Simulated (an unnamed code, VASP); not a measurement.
# Cross-check of EuMn2As2 between VASP and the unnamed code

Wanted: the spread between two codes on one cell, functional and k mesh. The cell is taken from a series of VASP runs on this material, whose earlier steps may have relaxed, scaled or displaced it; both programs get it as it stands.

Method: plane waves, with VASP 6.6.1 beside it; single point at PBEsol with D3(BJ), DFT+U, in the unnamed code.

### Step 1. The starting structure

The structure is trigonal, space group P-3m1 (No. 164). The conventional cell has a = 4.291 Å, b = 4.291 Å, c = 7.041 Å, α = 90.00°, β = 90.00°, γ = 120.00°. Nearest to Eu lie 6 As at 3.05 Å. Nearest to Mn lie 4 As at 2.61 to 2.67 Å. Nearest to As lie 4 Mn at 2.61 to 2.67 Å and 3 Eu at 3.05 Å. Farther neighbours are not listed.

### Step 2. The unnamed code: single point, PBEsol with D3(BJ), DFT+U

The unnamed code runs on its PAW soft_1 files.

With cell and atoms fixed, the geometry can't cause a difference; cores, projectors, grids and the points listed under the comparison can.

input.yaml

```yaml
crystal:
  lattice:
    - [4.2906763481, 0.0, 0.0]
    - [-2.1453381741, 3.7158347169, 0.0]
    - [0.0, 0.0, 7.0413645669]
  atoms:
    - { symbol: Eu, position: [0.0, 0.0, 0.0], spin: 7.0 }
    - { symbol: Mn, position: [0.66666667, 0.33333333, 0.3685148667], spin: 4.0 }
    - { symbol: Mn, position: [0.33333333, 0.66666667, 0.6314851333], spin: 4.0 }
    - { symbol: As, position: [0.66666667, 0.33333333, 0.7475905533] }
    - { symbol: As, position: [0.33333333, 0.66666667, 0.2524094467] }
hamiltonian:
  xc: pbesol
  pseudopotentials: { kind: paw, paw: { folder: soft_1 }, xc_functional: pbe }
  dispersion: d3bj
  hubbard:
    sites:
      - { species: Eu, l: f, u_eff: 5.0 }
      - { species: Mn, l: d, u_eff: 5.0 }
magnetization:
  spin_polarized: true
kpoints:
  mp_grid: { grid: [6, 6, 3] }
scf:
  occupations: { method: methfessel_paxton, width: 0.2 }
  n_extra_bands: 14
output:
  forces: true
  stress: true
  eigenvalues: true
```

Command:

```console
$ dft run input.yaml --threads 2 --pin off --max-ram 4608MiB --backend cpu --events-out ev --progress --plain --runs-dir out
```

Numbers of over 12 decimals in the logs are rounded to 6 here.

Output:

```text
Warning: the band count 53 (scf.n_extra_bands) hosts the net moment |M| = 15.0000 μB (N_el = 77) but caps the reachable moment at 2·n_bands − N_el = 29.0000 μB, below the 56 bands that the automatic rule leaves for it — a moment growing past the seed, or the majority channel's smearing tail, pins there with fewer empty majority states than that count leaves; raise or omit scf.n_extra_bands unless the cap is intended
Eu: projections on atomic orbitals take those of the free atom [Kr 4d10] 4f7 5s2 5p6 5d0 6s2, of charge +0.00 (hamiltonian.pseudopotentials.projection_atoms); the dataset's partial waves leave at most 1.1e-3 of an orbital's norm unspanned inside its sphere
Mn: projections on atomic orbitals take those of the free atom [Ne] 3s2 3p6 3d5 4s2, of charge +0.00 (hamiltonian.pseudopotentials.projection_atoms); the dataset's partial waves leave at most 9.1e-7 of an orbital's norm unspanned inside its sphere
As: projections on atomic orbitals take those of the free atom [Ar] 3d10 4s2 4p3, of charge +0.00 (hamiltonian.pseudopotentials.projection_atoms); the dataset's partial waves leave at most 1.8e-6 of an orbital's norm unspanned inside its sphere
scf.n_extra_bands = 14 over 39 filled bands (N_el = 77.0): the run solves 53 bands
Engine: dft, aarch64-unknown-linux-gnu
Pseudopotentials: kind: paw
Pseudopotential: Eu, paw, valence charge 17, recommended cutoff 420 eV (normal), soft_1/Eu.paw
Pseudopotential: Mn, paw, valence charge 15, recommended cutoff 420 eV (normal), soft_1/Mn.paw
Pseudopotential: As, paw, valence charge 15, recommended cutoff 420 eV (normal), soft_1/As.paw
Functional definition: PBEsol
  exchange = pbesol_x
  correlation = pbesol_c
Crystal: 5 atoms, lattice volume = 112.264 Å³
Basis set: ecut = 420 eV, 2189 PW (Γ), exchange–correlation on 60×60×96 points (8 copies of the dense FFT grid, shifted against one another)
Bands: 53, of which v1, the nominal top of the filled ones, is band 39 counted from 1 (38 counted from 0)
Symmetry: 12 space group operations
Space group: P-3m1 (ITA 164), of the structure as read, at distance tolerance 4.8e-5 Å
Magnetic group: BNS 164.85 (UNI 1315), of the structure as read, at distance tolerance 4.8e-5 Å
k-points: 17 of 108
Non-local potential: Eu, projectors of the file, l = 0: 3, l = 1: 2, l = 2: 2, l = 3: 3
Non-local potential: Mn, projectors of the file, l = 0: 3, l = 1: 2, l = 2: 3, l = 3: 1
Non-local potential: As, projectors of the file, l = 0: 2, l = 1: 2, l = 2: 3, l = 3: 1
PAW form: soft (Blöchl's): semilocal exchange-correlation on the pseudo side does not see the compensation charge
PAW frozen core: Eu, regenerated for the run's functional, and the local potential with it (the file was generated under x = pbe(κ = 0.804, μ = 0.219515), c = pbe(β = 0.066725))
PAW frozen core: Mn, regenerated for the run's functional, and the local potential with it (the file was generated under x = pbe(κ = 0.804, μ = 0.219515), c = pbe(β = 0.066725))
PAW frozen core: As, regenerated for the run's functional, and the local potential with it (the file was generated under x = pbe(κ = 0.804, μ = 0.219515), c = pbe(β = 0.066725))
PAW one-centre angular grid: Eu, 590 points (default); XC on 64 Gauss nodes
PAW one-centre angular grid: Mn, 590 points (default); XC on 64 Gauss nodes
PAW one-centre angular grid: As, 590 points (default); XC on 64 Gauss nodes
Initial density: superposition of atomic densities (chi_scale 0.1, normalization cell)
Starting moments: Σ|m| = 15 μB on 3 of 5 sites
Initial wavefunctions: pseudopotential atomic-orbital guess
Functional: x = pbesol(κ = 0.804, μ = 0.123457), c = pbesol(β = 0.046)
SCF iter   1: F=—  HF=-26026.987954 eV  |F-HF|=—  |Δ(HF+E_count)|=         —  Δρ=1.75e-1 (↑1.75e-1 ↓1.34e-1)  dr2=4.98e0  dr2_m=2.43e1  M=16.966 μB ∫|m|=17.149 μB  β_m=1.00  ethr=3.10e-3  ⟨swp⟩=5.5  Hψ=5766  notcnv=0
preconditioner: auto → Resta (q_TF=auto, 2.562 Å⁻¹)  ε∞=5.5  [insulator: Δε(μ)=0.138 eV  Ē_g=10.269 eV  σ=0.200 eV  W_gap=0.55  n_scr=34 (ndim 8)  ℏωp=21.9 eV  f_vac=0.003  D(μ)=0.17/eV (n_scr^D=0)  ε∞_Penn≈5.5]
spin=Collinear: Resta preconditioning applied to the charge; magnetization (m = ρ↑ − ρ↓) channel mixes plain (no charge-response kernel on spin).
SCF iter   2: F=—  HF=-26020.948168 eV  |F-HF|=—  |Δ(HF+E_count)|=    6.04e0  S|Δr|=    0.00e0  Δρ=2.96e-2 (↑2.96e-2 ↓1.58e-2)  dr2=1.63e0  dr2_m=3.58e-1  M=16.948 μB ∫|m|=17.163 μB  β_m=1.00  ethr=3.10e-3  ⟨swp⟩=3.0  Hψ=4226  notcnv=0  defer=130
SCF iter   3: F=—  HF=-26023.572776 eV  |F-HF|=—  |Δ(HF+E_count)|=    2.62e0  S|Δr|=    0.00e0  Δρ=7.21e-3 (↑7.21e-3 ↓6.16e-3)  dr2=2.60e-1  dr2_m=2.52e-3  M=16.942 μB ∫|m|=17.134 μB  β_m=1.00  ethr=2.12e-3  ⟨swp⟩=3.3  Hψ=3686  notcnv=0  defer=131
SCF iter   4: F=—  HF=-26026.356206 eV  |F-HF|=—  |Δ(HF+E_count)|=    2.78e0  S|Δr|=    0.00e0  Δρ=3.38e-3 (↑2.60e-3 ↓3.38e-3)  dr2=4.46e-2  dr2_m=3.73e-3  M=16.931 μB ∫|m|=17.123 μB  β_m=0.30  ethr=3.38e-4  ⟨swp⟩=2.5  Hψ=3506  notcnv=0  defer=124
[...]
SCF iter   9: F=—  HF=-26029.479706 eV  |F-HF|=—  |Δ(HF+E_count)|=   7.54e-2  S|Δr|=    0.00e0  Δρ=1.81e-3 (↑1.79e-3 ↓1.81e-3)  dr2=3.13e-5  dr2_m=3.32e-3  M=16.935 μB ∫|m|=17.142 μB  β_m=0.30  ethr=3.37e-7  ⟨swp⟩=3.0  Hψ=3321  notcnv=0  defer=124
SCF iter  10: F=—  HF=-26029.517269 eV  |F-HF|=—  |Δ(HF+E_count)|=   3.76e-2  S|Δr|=    0.00e0  Δρ=1.53e-3 (↑1.53e-3 ↓1.38e-3)  dr2=3.93e-5  dr2_m=2.18e-3  M=16.936 μB ∫|m|=17.144 μB  β_m=0.30  ethr=4.07e-8  ⟨swp⟩=3.4  Hψ=3781  notcnv=0  defer=124
Mixer restart at iter 10: flushing history
spin-set hold released at iteration 10 (site moments contracting): the magnetisation degrees of freedom join the quasi-Newton model from the next iteration; the mixer history was flushed
SCF iter  11: F=—  HF=-26029.536204 eV  |F-HF|=—  |Δ(HF+E_count)|=   1.89e-2  S|Δr|=    0.00e0  Δρ=1.10e-3 (↑1.01e-3 ↓1.10e-3)  dr2=1.07e-5  dr2_m=1.15e-3  M=16.937 μB ∫|m|=17.147 μB  β_m=0.65  ethr=4.07e-8  ⟨swp⟩=3.0  Hψ=3643  notcnv=0  defer=124
SCF iter  12: F=—  HF=-26029.555876 eV  |F-HF|=—  |Δ(HF+E_count)|=   1.97e-2  S|Δr|=    0.00e0  Δρ=8.49e-4 (↑8.49e-4 ↓1.04e-4)  dr2=5.57e-4  dr2_m=2.28e-4  M=16.938 μB ∫|m|=17.151 μB  β_m=0.50  ethr=1.38e-8  ⟨swp⟩=3.6  Hψ=4519  notcnv=0  defer=124
SCF iter  13: F=—  HF=-26029.555596 eV  |F-HF|=—  |Δ(HF+E_count)|=   2.80e-4  S|Δr|=    0.00e0  Δρ=2.23e-4 (↑2.23e-4 ↓1.49e-4)  dr2=6.96e-6  dr2_m=3.54e-5  M=16.939 μB ∫|m|=17.152 μB  β_m=0.75  ethr=1.38e-8  ⟨swp⟩=3.0  Hψ=3572  notcnv=0  defer=124
SCF iter  14: F=—  HF=-26029.555616 eV  |F-HF|=—  |Δ(HF+E_count)|=   1.97e-5  S|Δr|=    0.00e0  Δρ=9.19e-5 (↑9.19e-5 ↓3.14e-5)  dr2=3.71e-6  dr2_m=3.81e-6  M=16.939 μB ∫|m|=17.153 μB  β_m=0.87  ethr=9.04e-9  ⟨swp⟩=2.1  Hψ=2703  notcnv=0  defer=124
SCF iter  15: F=—  HF=-26029.555616 eV  |F-HF|=—  |Δ(HF+E_count)|=   1.80e-7  S|Δr|=    0.00e0  Δρ=8.34e-6 (↑8.34e-6 ↓4.36e-6)  dr2=1.57e-7  dr2_m=1.09e-8  M=16.939 μB ∫|m|=17.153 μB  β_m=0.71  ethr=4.82e-9  ⟨swp⟩=2.3  Hψ=2520  notcnv=0  defer=121
SCF iter  16: F=-26029.555615 eV  HF=-26029.555615 eV  |F-HF|=1.05e-8  |Δ(HF+E_count)|=   7.27e-8  S|Δr|=    0.00e0  Δρ=2.28e-6 (↑2.28e-6 ↓1.95e-6)  dr2=1.11e-8  dr2_m=2.63e-9  M=16.939 μB ∫|m|=17.153 μB  ethr=1.30e-10  ⟨swp⟩=13.9  Hψ=9617  notcnv=0
WARN: dispersion: an atom stands within reach of a switch of its C6 between two reference coordination numbers of its element: through that C6 alone, e_disp changes by 0.025 eV or more while the distances to its neighbours run over a stretch of 0.05 Å that contains this geometry (sites counted from 0 in the run's list of atoms or, in a supercell that it derives, in that cell's: here a list of 5) — site 1 (Mn): coordination number 5.324 (about 4.91 to 5.74 with every neighbour 0.05 Å farther or nearer), switch near 5.763 between the references 1.641 (weight 1.00) and 9.885 (weight 0.00), e_disp changing by some 0.04 eV; [rest of the remark cut]
SCF 1 converged in 16 iterations: F = -26029.555615 eV  dr2 = 1.11e-8
  greatest PAW one-centre occupation: 1.000 electrons in one spin orbital (limit 2), on the Eu atom at site 0 (counted from 0), in its partial waves of l = 0
this state was not tested for a lower state beside it, because cold or Methfessel-Paxton smearing, or corrected tetrahedra, fill the levels in a way that the test cannot read (fill_not_monotonic; see scf.lower_state_search)
SCF converged after 16 iterations
Magnetization: 16.9394 μB (46.9697 up, 30.0303 down)
Absolute magnetization: 17.1533 μB (∫|ρ↑−ρ↓|, with the PAW one-centre terms)
Spin contamination: 0.0858 ħ² per cell (⟨S²⟩ above its minimum at these occupations)
Per-site moments (μB) at R_I (Å): [(6.906284, 1.257648), (4.451666, 1.076064), (4.451666, 1.076064), (-0.039904, 1.076064), (-0.039904, 1.076064)]
Free energy (F): -26029.555615 eV
Harris-Foulkes:  -26029.555615 eV  (|F-HF|=1.05e-8)
Internal energy: -26029.558260 eV  (E = F + TS)
E sigma→0 (E₀):  -26029.556276 eV
Entropy (-TS):   0.002644 eV (0.529 meV/atom)
Fermi energy:    11.179727 eV
Step filling:    the computed levels leave a gap of 0.2026 eV = 1.0 smearing widths at the electron count; against every level under it full and every level over it empty, smearing changes F+E_penalty+E_count by +1.616 meV and its σ→0 estimate by +0.955 meV
--- Per-component energies (eV) ---
  E_band       = -1100.132528
  E_kinetic    = 1115.364642
  E_local      = -11104.493061  (includes V_loc(G=0)·N_el)
  E_nonlocal   = 827.322862
  E_hartree    = 4988.046903
  E_xc         = -498.697480
  E_vxc        = -591.711268  (∫ρ·V_xc dr)
  E_hubbard    = 1.547302  (on-site DFT+U / exact-exchange correction)
  E_vhub       = -40.421412  (the Hubbard potential's part of the band-sum identity)
  E_paw        = -12910.205608  (= ΣΔE_a)
  E_vpaw       = -1282.286518  (= ΣTr[D̂ρ^β])
  E_aug_tail   = 0.000188  (compensation charges beyond the density's cutoff)
  E_ewald      = -8449.265267
  E_disp       = -2.038628  (pairwise vdW)
  E_core_change = 2.859888  (= ΣΔE_core)
  E_smearing   = 0.002644  (= −TS)
  E_closure    = 0.000000  (closes the sum)
  Σ components = -26029.555615   (vs F -26029.555615, Δ=0.00e0)
--- Forces (eV/Å), atoms counted from 1 ---
  atom   1  Eu    -0.00000000     0.00000000     0.00000000
  atom   2  Mn    -0.00000000    -0.00000000    -0.05200349
  atom   3  Mn     0.00000000     0.00000000     0.05200349
  atom   4  As    -0.00000000    -0.00000000     0.03596940
  atom   5  As     0.00000000     0.00000000    -0.03596940
  max |Σ_I F_I| component: 2.78e-17 eV/Å
--- Stress (GPa, compression-positive) ---
        0.553910       0.000000       0.000000
        0.000000       0.553910       0.000000
       -0.000000       0.000000       0.561359
  P = ⅓ Tr σ = 0.5564 GPa (5.564 kbar)
--- Band table (eV; the first three rows and the last of 34) ---
  k-point 0 ↑: bands = [... 35 lower, 9.2986, 9.4452, 9.4452, 9.5979, 9.5979, 9.6038, 9.6540, 9.6540, ... 10 higher]
  k-point 1 ↑: bands = [... 35 lower, 9.2106, 9.3588, 9.3588, 9.5716, 9.6523, 9.6523, 9.7319, 9.8941, ... 10 higher]
  k-point 2 ↑: bands = [... 35 lower, 8.4632, 9.0324, 9.2700, 9.4095, 9.4632, 9.6203, 9.6639, 9.6753, ... 10 higher]
  k-point 16 ↓: bands = [... 35 lower, 13.6250, 13.6250, 13.8734, 13.8734, 14.7748, 15.2965, 15.3578, 15.3578, ... 10 higher]
Occupation matrices written to <dir>
```

Run time: 29 s. Hardware: 2 threads of Arm Neoverse N1, shared host; peak memory 0.59 GiB.

The run ends at a pressure of 0.56 GPa, with forces up to 0.052 eV/Å.

(Part 1 of 2 ends here.)

[Lines on the potential files, build, host, timing and source positions are cut from VASP's logs without a mark.]

[Logs are printed without paths, hosts, clocks, repeated set-up lines and the standing remarks that a program may print on its own settings, such as how far it seeks lower states.]

[Hosts, paths, dates, database ids (printed as entryN), source tags and the programs' standing remarks are cut or masked in the printed files.]
